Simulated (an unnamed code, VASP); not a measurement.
# TiO2 in two plane-wave programs, part 2 of 2

Aim: how closely do two programs agree when they are given the same cell, functional and k mesh? The cell is taken from a series of runs on this material, whose earlier steps may have relaxed, scaled, displaced or heated it; both programs get it as it stands.

VASP 6.6.1 and the unnamed code.

So far: Set-up; VASP: zone-centre phonons, LDA.

## 2. VASP: zone-centre phonons, LDA (continued)

Level of this step: LDA, no spin polarisation; plane waves and PAW (Ti_sv, O) (VASP).

Numbers of over 12 decimals in the logs are rounded to 6 here.

Parts of OUTCAR (step 2):

```text
ion  position               nearest neighbor table
   1  0.000  0.000  0.353-   3 1.94   2 1.94   3 1.94   2 1.94   3 1.94   2 1.94
   2  0.333  0.667  0.387-   1 1.94   1 1.94   1 1.94
   3  0.667  0.333  0.320-   1 1.94   1 1.94   1 1.94

  LATTYP: Found a hexagonal cell.
 ALAT       =     2.9343845034
 C/A-ratio  =     9.6469975108

 Subroutine GETGRP returns: Found 12 space group operations
 (whereof  6 operations were pure point group operations)

The static configuration has the point symmetry C_3v.
 The point group associated with its full space group is D_3d.

 Found     12 irreducible k-points:

   k-points           NKPTS =     12   k-points in BZ     NKDIM =     12   number of bands    NBANDS=     18

   dimension x,y,z NGX =    24 NGY =   24 NGZ =  240
   dimension x,y,z NGXF=    48 NGYF=   48 NGZF=  480

   ENCUT  =  600.0 eV  44.10 Ry    6.64 a.u.   5.86  5.86 56.54*2*pi/ulx,y,z

   NELECT =      24.0000    total number of electrons

 k-points in reciprocal lattice and weights: Automatic mesh
   0.00000000  0.00000000  0.00000000       0.012
   0.11111111  0.00000000  0.00000000       0.074
   0.22222222 -0.00000000  0.00000000       0.074
   0.33333333 -0.00000000  0.00000000       0.074
   0.44444444 -0.00000000  0.00000000       0.074
   0.11111111  0.11111111  0.00000000       0.074
   0.22222222  0.11111111  0.00000000       0.148
   0.33333333  0.11111111  0.00000000       0.148
   0.44444444  0.11111111  0.00000000       0.074
   0.22222222  0.22222222  0.00000000       0.074
   0.33333333  0.22222222  0.00000000       0.148
   0.33333333  0.33333333  0.00000000       0.025

 average (electrostatic) potential at core
       1 -86.9013       2 -81.2614       3 -81.2614

  Total        0.2134732      0.2134732      0.0513785      0.0000000      0.0000000      0.0000000
  in kB        1.6202428      1.6202428      0.3899585      0.0000000      0.0000000      0.0000000
  external PRESSURE =       1.2101480 kB  Pullay stress =       0.0000000 kB

  energy-cutoff  :      600.00
  volume of cell :      211.09
      direct lattice vectors                 reciprocal lattice vectors
     2.934384503  0.000000000  0.000000000     0.340786969  0.196753448  0.000000000
    -1.467192252  2.541251524  0.000000000     0.000000000  0.393506896  0.000000000
     0.000000000  0.000000000 28.308000000     0.000000000  0.000000000  0.035325703

 POSITION                                       TOTAL-FORCE (eV/Angst)
 -----------------------------------------------------------------------------------
      0.00000      0.00000     10.00000         0.000000      0.000000     -0.000000
     -0.00000      1.69417     10.95119         0.000000     -0.000000      0.074296
      1.46719      0.84708      9.04881        -0.000000      0.000000     -0.074296
 -----------------------------------------------------------------------------------
    total drift:                                0.000000     -0.000000      0.000035

 MACROSCOPIC STATIC DIELECTRIC TENSOR (including local field effects in DFT)
 ------------------------------------------------------
           1.997979     0.000000     0.000000
           0.000000     1.997979     0.000000
           0.000000    -0.000000     1.118301
 ------------------------------------------------------

 PIEZOELECTRIC TENSOR (including local field effects)  for field in x, y, z        (C/m^2)
          XX          YY          ZZ          XY          YZ          ZX
  --------------------------------------------------------------------------------
  x     0.00000     0.00000     0.00000     0.00000     0.00000     0.00000
  y    -0.00000     0.00000    -0.00000     0.00000    -0.00000     0.00000
  z     0.00000    -0.00000    -0.00000     0.00000     0.00000     0.00000

 BORN EFFECTIVE CHARGES (including local field effects) (in |e|, cummulative output)
 ---------------------------------------------------------------------------------
 ion    1
    1     7.01794     0.00000     0.00000
    2     0.00000     7.01794     0.00000
    3     0.00000     0.00000     0.70926
 ion    2
    1    -3.50897     0.00000     0.00000
    2     0.00000    -3.50897     0.00000
    3     0.00000     0.00000    -0.35463
 ion    3
    1    -3.50897     0.00000     0.00000
    2     0.00000    -3.50897     0.00000
    3     0.00000     0.00000    -0.35463

 Eigenvectors and eigenvalues of the dynamical matrix
 ----------------------------------------------------

   1 f  =   19.471773 THz   122.344757 2PiTHz  649.508431 cm-1    80.528746 meV
             X         Y         Z           dx          dy          dz
      0.000000  0.000000 10.000000    -0.000000    0.000000   -0.632979
     -0.000000  1.694168 10.951186    -0.000000    0.000000    0.547420
      1.467192  0.847084  9.048814     0.000000   -0.000000    0.547420

   2 f  =   18.144948 THz   114.008070 2PiTHz  605.250312 cm-1    75.041441 meV
             X         Y         Z           dx          dy          dz
      0.000000  0.000000 10.000000    -0.000000    0.000000   -0.000000
     -0.000000  1.694168 10.951186    -0.000000    0.000000    0.707107
      1.467192  0.847084  9.048814     0.000000   -0.000000   -0.707107

   3 f  =   15.575445 THz    97.863409 2PiTHz  519.540931 cm-1    64.414837 meV
             X         Y         Z           dx          dy          dz
      0.000000  0.000000 10.000000     0.000000    0.000000   -0.000000
     -0.000000  1.694168 10.951186     0.000001   -0.707107    0.000000
      1.467192  0.847084  9.048814    -0.000001    0.707107    0.000000

   4 f  =   15.575445 THz    97.863409 2PiTHz  519.540931 cm-1    64.414837 meV
             X         Y         Z           dx          dy          dz
      0.000000  0.000000 10.000000    -0.000000   -0.000000    0.000000
     -0.000000  1.694168 10.951186    -0.707107   -0.000001   -0.000000
      1.467192  0.847084  9.048814     0.707107    0.000001    0.000000

   5 f  =    6.742751 THz    42.365951 2PiTHz  224.913947 cm-1    27.885763 meV
             X         Y         Z           dx          dy          dz
      0.000000  0.000000 10.000000     0.000001   -0.634540    0.000000
     -0.000000  1.694168 10.951186    -0.000001    0.546516    0.000000
      1.467192  0.847084  9.048814    -0.000001    0.546516    0.000000

   6 f  =    6.742751 THz    42.365951 2PiTHz  224.913947 cm-1    27.885763 meV
             X         Y         Z           dx          dy          dz
      0.000000  0.000000 10.000000     0.634540    0.000001   -0.000000
     -0.000000  1.694168 10.951186    -0.546516   -0.000001    0.000000
      1.467192  0.847084  9.048814    -0.546516   -0.000001   -0.000000

   7 f/i=    0.001227 THz     0.007709 2PiTHz    0.040927 cm-1     0.005074 meV
             X         Y         Z           dx          dy          dz
      0.000000  0.000000 10.000000     0.000000    0.000000    0.774169
     -0.000000  1.694168 10.951186     0.000000    0.000000    0.447584
      1.467192  0.847084  9.048814     0.000000    0.000000    0.447584

   8 f/i=    0.014030 THz     0.088153 2PiTHz    0.467990 cm-1     0.058023 meV
             X         Y         Z           dx          dy          dz
      0.000000  0.000000 10.000000    -0.554915    0.537986    0.000000
     -0.000000  1.694168 10.951186    -0.322146    0.312318    0.000000
      1.467192  0.847084  9.048814    -0.322146    0.312318    0.000000

   9 f/i=    0.014030 THz     0.088153 2PiTHz    0.467990 cm-1     0.058023 meV
             X         Y         Z           dx          dy          dz
      0.000000  0.000000 10.000000    -0.537986   -0.554915    0.000000
     -0.000000  1.694168 10.951186    -0.312318   -0.322146    0.000000
      1.467192  0.847084  9.048814    -0.312318   -0.322146    0.000000

 MACROSCOPIC STATIC DIELECTRIC TENSOR IONIC CONTRIBUTION
 ------------------------------------------------------
          11.805680    -0.000000    -0.000000
          -0.000000    11.805680    -0.000000
          -0.000000    -0.000000     0.014491
 ------------------------------------------------------

 ELASTIC MODULI CONTR FROM IONIC RELAXATION (kBar)
 Direction    XX          YY          ZZ          XY          YZ          ZX
 --------------------------------------------------------------------------------
 XX        -144.7356   -131.3957   -201.3550     -0.0000     35.6194      0.0000
 YY        -131.3957   -144.7356   -201.3550     -0.0000    -35.6194      0.0000
 ZZ        -201.3550   -201.3550   -293.6561     -0.0000      0.0000      0.0000
 XY          -0.0000     -0.0000     -0.0000     -6.6699     -0.0000     40.3539
 YZ          35.6194    -35.6194      0.0000     -0.0000   -190.2180      0.0000
 ZX           0.0000      0.0000      0.0000     40.3539      0.0000   -244.1471
 --------------------------------------------------------------------------------

 PIEZOELECTRIC TENSOR IONIC CONTR  for field in x, y, z        (C/m^2)
          XX          YY          ZZ          XY          YZ          ZX
  --------------------------------------------------------------------------------
  x     0.00000     0.00000     0.00000     0.00000    -0.00000    -0.00000
  y     0.00000     0.00000     0.00000    -0.00000    -0.00000     0.00000
  z    -0.00000    -0.00000    -0.00000     0.00000    -0.00000    -0.00000
```

This run has no spin polarisation, so a moment on Ti, if there is one, isn't seen.

## 3. The unnamed code: zone-centre phonons, LDA

The unnamed code runs on its default PAW (the set named soft_2) files.

The same cell, functional (in two slightly different forms) and mesh now go to the unnamed code, which takes its cutoff from its data sets.

input.yaml reads:

```yaml
crystal:
  lattice:
    - [2.9343845034, 0.0, 0.0]
    - [-1.4671922517, 2.5412515245, 0.0]
    - [0.0, 0.0, 28.308]
  atoms:
    - { symbol: Ti, position: [0.0, 0.0, 0.3532570298] }
    - { symbol: O, position: [0.3333333333, 0.6666666667, 0.386858328] }
    - { symbol: O, position: [0.6666666667, 0.3333333333, 0.3196557316] }
  periodic: [true, true, false]
kpoints:
  mp_grid: { grid: [9, 9, 1] }
hamiltonian:
  xc: lda
scf:
  occupations: { method: fixed }
output:
  eigenvalues: true
phonons:
  method: dfpt
  dielectric: true
```

Command:

```sh
dft run input.yaml --threads 2 --pin off --max-ram 5120MiB --backend cpu --events-out ev --progress --plain --runs-dir out
```

What it wrote:

```text
Warning: phonons.dielectric: true without phonons.rigid_motions: the static dielectric tensor ε⁰ will be withheld (ε∞, Z* and the rows of modes are given); for a crystal or a slab, whose only rigid motions are the translations, set phonons.rigid_motions: translations
Warning: crystal.symmetry: narrowed to the stabiliser of the run's FFT grids — unitary ops 12 → 6. A phonons.method: dfpt run fills in the rows of the dynamical matrix that it does not solve by its symmetry operations, which is exact only for operations that map its FFT grids onto themselves: filled in by any other, the frequencies could depend on the order in which like atoms are typed, or, by more than the grids' own error, on where the crystal sits among the grids' points. Excluded: 6 operations. The run can therefore solve more perturbations, solve them on more k-points, or both, and cost more. [rest of the remark cut]
Engine: dft, aarch64-unknown-linux-gnu
Pseudopotentials: kind: paw
Pseudopotential: Ti, paw, valence charge 12, recommended cutoff 420 eV (normal), Ti.paw
Pseudopotential: O, paw, valence charge 6, recommended cutoff 420 eV (normal), O.paw
Functional definition: SPW92
  exchange = slater_x
  correlation = pw_c
Crystal: 3 atoms, lattice volume = 211.093 Å³
Basis set: ecut = 420 eV, 4067 PW (Γ), exchange–correlation on 40×40×384 points (8 copies of the dense FFT grid, shifted against one another)
Bands: 16, of which v1, the nominal top of the filled ones, is band 12 counted from 1 (11 counted from 0)
Symmetry: 12 space group operations
k-points: 25 of 81 (irreducible under 2 space group operations, time reversal used)
Non-local potential: Ti, projectors of the file, l = 0: 3, l = 1: 2, l = 2: 3, l = 3: 1
Non-local potential: O, projectors of the file, l = 0: 2, l = 1: 2, l = 2: 1
PAW form: soft (Blöchl's): semilocal exchange-correlation on the pseudo side does not see the compensation charge
PAW frozen core: Ti, regenerated for the run's functional, and the local potential with it (the file was generated under x = pbe(κ = 0.804, μ = 0.219515), c = pbe(β = 0.066725))
PAW frozen core: O, regenerated for the run's functional, and the local potential with it (the file was generated under x = pbe(κ = 0.804, μ = 0.219515), c = pbe(β = 0.066725))
PAW one-centre angular grid: Ti, 590 points (default); XC on 64 Gauss nodes
PAW one-centre angular grid: O, 110 points (default); XC on 64 Gauss nodes
Initial density: superposition of atomic densities (neutral atoms: chi_scale 0, normalization atom), corrected by the library's trained network
Initial wavefunctions: pseudopotential atomic-orbital guess
Functional: x = slater, c = lda
SCF iter   1: F=—  HF=-3564.687855 eV  |F-HF|=—  |Δ(HF+E_count)|=         —  Δρ=8.65e-3  dr2=1.53e-1  ethr=1.77e-3  ⟨swp⟩=6.9  Hψ=2605  notcnv=0  defer=43
preconditioner: auto → none  [insulator: Δε(μ)=2.603 eV  Ē_g=10.073 eV  n_scr=16 (ndim 8)  ℏωp=10.2 eV  f_vac=0.825  ε∞_Penn≈2.0]
SCF iter   2: F=—  HF=-3564.715031 eV  |F-HF|=—  |Δ(HF+E_count)|=   2.72e-2  Δρ=1.18e-2  dr2=2.98e-1  ethr=6.37e-4  ⟨swp⟩=3.5  Hψ=1109  notcnv=0  defer=41
SCF iter   3: F=—  HF=-3564.660687 eV  |F-HF|=—  |Δ(HF+E_count)|=   5.43e-2  Δρ=3.42e-3  dr2=2.00e-2  ethr=6.37e-4  ⟨swp⟩=2.4  Hψ=619  notcnv=0  defer=40
SCF iter   4: F=—  HF=-3564.657905 eV  |F-HF|=—  |Δ(HF+E_count)|=   2.78e-3  Δρ=8.99e-4  dr2=1.58e-3  ethr=8.35e-5  ⟨swp⟩=3.9  Hψ=980  notcnv=0  defer=48
SCF iter   5: F=—  HF=-3564.657654 eV  |F-HF|=—  |Δ(HF+E_count)|=   2.51e-4  Δρ=1.16e-4  dr2=1.18e-5  ethr=6.56e-6  ⟨swp⟩=3.7  Hψ=825  notcnv=0  defer=49
SCF iter   6: F=—  HF=-3564.657672 eV  |F-HF|=—  |Δ(HF+E_count)|=   1.78e-5  Δρ=4.38e-5  dr2=3.08e-6  ethr=4.94e-8  ⟨swp⟩=3.7  Hψ=890  notcnv=0  defer=48
SCF iter   7: F=—  HF=-3564.657676 eV  |F-HF|=—  |Δ(HF+E_count)|=   4.69e-6  Δρ=1.86e-5  dr2=6.75e-7  ethr=1.29e-8  ⟨swp⟩=2.6  Hψ=652  notcnv=0  defer=46
SCF iter   8: F=—  HF=-3564.657742 eV  |F-HF|=—  |Δ(HF+E_count)|=   6.57e-5  Δρ=8.37e-7  dr2=2.24e-9  ethr=2.81e-9  ⟨swp⟩=3.3  Hψ=824  notcnv=0  defer=46
SCF iter   9: F=—  HF=-3564.657742 eV  |F-HF|=—  |Δ(HF+E_count)|=  8.61e-10  Δρ=4.72e-7  dr2=3.63e-10  ethr=9.32e-12  ⟨swp⟩=4.1  Hψ=949  notcnv=0  defer=44
SCF iter  10: F=-3564.657742 eV  HF=-3564.657742 eV  |F-HF|=3.14e-11  |Δ(HF+E_count)|=  2.27e-12  Δρ=4.93e-8  dr2=3.32e-12  ethr=1.00e-12  ⟨swp⟩=18.2  Hψ=3477  notcnv=0
SCF 1 converged in 10 iterations: F = -3564.657742 eV  dr2 = 3.32e-12
  greatest PAW one-centre occupation: 0.999 electrons in one spin orbital (limit 2), on the Ti atom at site 0 (counted from 0), in its partial waves of l = 0
NSCF: frozen V_eff on 2 k-points
DFPT response loops at Γ: preconditioner auto → none (the input reference at scf.mixing.eps_inf says where Resta's filter doesn't serve); β = 0.50; Broyden in place of MSR1
── the response to a field inside a basis, on 10×10×1 k-points: an SCF that follows is theirs, and a resumed run solves both again ──
Bands: 13, of which v1, the nominal top of the filled ones, is band 12 counted from 1 (11 counted from 0)
k-points: 30 of 100 (irreducible under 2 space group operations, time reversal used)
Initial density: handed on by an earlier stage of this run
Initial wavefunctions: pseudopotential atomic-orbital guess (no wavefunctions were taken with the density)
Eigensolver: Dense (30 Hₖ)
SCF iter   1: F=—  HF=-3564.662085 eV  |F-HF|=—  |Δ(HF+E_count)|=         —  Δρ=2.36e-4  dr2=2.47e-5  ethr=1.00e-1
preconditioner: auto → none  [insulator: Δε(μ)=2.849 eV  Ē_g=8.985 eV  n_scr=16 (ndim 8)  ℏωp=10.2 eV  f_vac=0.823  ε∞_Penn≈2.3]
SCF iter   2: F=—  HF=-3564.662079 eV  |F-HF|=—  |Δ(HF+E_count)|=   6.07e-6  Δρ=1.20e-4  dr2=2.24e-5  ethr=1.03e-7
SCF iter   3: F=—  HF=-3564.662079 eV  |F-HF|=—  |Δ(HF+E_count)|=   5.60e-8  Δρ=1.14e-4  dr2=2.13e-5  ethr=9.33e-8
SCF iter   4: F=—  HF=-3564.662075 eV  |F-HF|=—  |Δ(HF+E_count)|=   4.04e-6  Δρ=1.60e-5  dr2=2.06e-7  ethr=8.86e-8
SCF iter   5: F=-3564.662075 eV  HF=-3564.662075 eV  |F-HF|=3.98e-10  |Δ(HF+E_count)|=   1.56e-8  Δρ=2.45e-6  dr2=3.40e-9  ethr=8.57e-10
SCF 1 converged in 5 iterations: F = -3564.662075 eV  dr2 = 3.40e-9
DFPT response loops at Γ: mixed as the last ones told, above
SCF converged after 10 iterations
Free energy (F): -3564.657742 eV
Harris-Foulkes:  -3564.657742 eV  (|F-HF|=3.14e-11)
Internal energy: -3564.657742 eV  (E = F + TS)
E sigma→0 (E₀):  -3564.657742 eV
Fermi energy:    -8.674874 eV
--- Per-component energies (eV) ---
  E_band       = -602.370297
  E_kinetic    = 622.718007
  E_local      = -44394.749618  (includes V_loc(G=0)·N_el)
  E_nonlocal   = 106.267266
  E_hartree    = 21807.192618
  E_xc         = -242.914063
  E_vxc        = -309.744535  (∫ρ·V_xc dr)
  E_paw        = -1290.699075  (= ΣΔE_a)
  E_vpaw       = -241.251722  (= ΣTr[D̂ρ^β])
  E_aug_tail   = 0.005198  (compensation charges beyond the density's cutoff)
  E_ewald      = 19827.002131
  E_core_change = 0.519793  (= ΣΔE_core)
  E_smearing   = -0.000000  (= −TS)
  E_closure    = -0.000000  (closes the sum)
  Σ components = -3564.657742   (vs F -3564.657742, Δ=0.00e0)
--- Band table (eV; the first three rows and the last of 25) ---
  k-point 0: bands = [... 8 lower, -12.4649, -9.3893, -8.7797, -8.7797, -5.8246, -5.8246, -3.9407, -1.2673]
  k-point 1: bands = [... 8 lower, -12.3202, -9.4543, -9.0754, -9.0631, -5.6519, -5.5148, -3.9944, -1.7136]
  k-point 2: bands = [... 8 lower, -11.8516, -10.6060, -9.5572, -8.7055, -5.4381, -4.9847, -4.1746, -2.2447]
  k-point 24: bands = [... 8 lower, -11.2701, -10.4966, -10.4961, -8.9461, -5.1290, -4.6156, -4.6063, -1.9511]
--- Phonons (Γ-DFPT): 6 representative perturbations + reference, on 25 of 81 k-points (Σ response iterations 29) ---
  ASR residual: 5.226e-5 → 0.000e0 eV/Å²; symmetrization residual: 7.902e-6 eV/Å²
  The last average, over the group as it would stand without the narrowing to the FFT grids, took up to 5.923e-7 eV/Å² of the zone centre's force constants
  ASR residual per site (eV/Å²): 4.93e-5 5.10e-5 5.23e-5
  Γ frequencies (cm⁻¹): 0.00 0.00 0.00 200.09 200.09 514.62 514.62 603.79 646.99
  ε∞ (high-frequency dielectric tensor):
        1.988065     0.000000     0.000000
        0.000000     1.988065     0.000000
        0.000000     0.000000     1.105805
  α∞ (the layer's polarisability for a field applied outside it; Å, Gaussian; ε∞ is over the cell's 28.308 Å):
        2.225794     0.000000     0.000000
        0.000000     2.225794     0.000000
        0.000000     0.000000     0.238346
  ε⁰ (static dielectric tensor): not given — the deck does not say what the cell's rigid motions are, and on a molecule in a box or a wire the rigid rotations would enter the sum over the modes at Γ. For a crystal or a slab, whose only rigid motions are the translations, set phonons.rigid_motions: translations.
  Born effective charges Z* (e; rows j = field, columns β = displacement):
    site 0:
         6.99260    0.00000    0.00000
         0.00000    6.99260    0.00000
         0.00000    0.00000    0.69270
    site 1:
        -3.49630   -0.00000   -0.00000
        -0.00000   -3.49630   -0.00000
        -0.00000   -0.00000   -0.34635
    site 2:
        -3.49630   -0.00000   -0.00000
        -0.00000   -3.49630   -0.00000
        -0.00000   -0.00000   -0.34635
  Z* charge neutrality: 3.068e-3 e pre-enforcement
  solved inside a basis spanned on kpoints, on 10×10×1 k-points, its susceptibility summed on 14×14×1: ε∞ is read to err by 4.7e-3, Z* by 3.0e-2 e (field_mesh: kpoints solves on kpoints); Z* is corrected for what the basis lacks
  optical modes at Γ without the LO–TO term, one row a degenerate level:
      ω (cm⁻¹)  modes    IR ((D/Å)²/amu)
        200.09      2           117.6434
        514.62      2             0.0000
        603.79      1             0.0000
        646.99      1             0.5772
```

Elapsed: 57 s, on 2 threads of Arm Neoverse V1, shared host; peak memory 0.83 GiB.

## 4. Side by side

Known differences besides the potentials themselves: fixed occupations in the unnamed code, narrow Gaussian smearing in VASP; the unnamed code cuts the interaction across the vacuum, VASP repeats the sheet without a dipole correction; VASP's response is taken on the typed mesh, the unnamed code refines its own for the field response alone; the cutoff is 420 eV in the unnamed code and 600 eV in VASP; VASP's log shows a relativistic correction to its local exchange, the unnamed code's none. Total energies have different zeros and are not compared.

Compared:

| quantity | unnamed code | VASP | difference |
| --- | --- | --- | --- |
| optical mode 1 to 2 (cm⁻¹) | 200.1 | 224.9 | -11.04 % |
| optical mode 3 to 4 (cm⁻¹) | 514.6 | 519.5 | -0.95 % |
| optical mode 5 (cm⁻¹) | 603.8 | 605.3 | -0.24 % |
| optical mode 6 (cm⁻¹) | 647.0 | 649.5 | -0.39 % |

Not compared: the dielectric constant (it scales with the vacuum, whose height the programs need not share). Modes are paired by rising frequency, not by their patterns, so a pair may set unlike modes beside each other; they are those without the splitting of longitudinal modes. Where the cell holds vacuum, a pressure given here is an average over it and none of the material.

## 5. Outcome

| Property | Result |
| --- | --- |
| r.m.s. difference of the optical zone-centre modes, each program's sorted by frequency (zone-centre phonons, LDA) | 15 cm⁻¹ |
| difference in optical mode 1 to 2 (zone-centre phonons, LDA) | -11.0 % |

**Reading.** The r.m.s. difference of the optical zone-centre modes, each program's sorted by frequency is 15 cm⁻¹ (zone-centre phonons, LDA). Among the rows given in per cent, the largest difference of the zone-centre phonons, LDA pair is in optical mode 1 to 2, -11.0 %. What causes the difference of the zone-centre phonons, LDA pair stays open here. How closely two codes agree says nothing of how well the functional describes the real material.

[Lines on the potential files, build, host, timing and source positions are cut from VASP's logs without a mark.]

[Logs are printed without paths, hosts, clocks, repeated set-up lines and the standing remarks that a program may print on its own settings, such as how far it seeks lower states.]

[Hosts, paths, dates, database ids (printed as entryN), source tags and the programs' standing remarks are cut or masked in the printed files.]

[VASP runs that did not converge can be left out without a line of their own.]
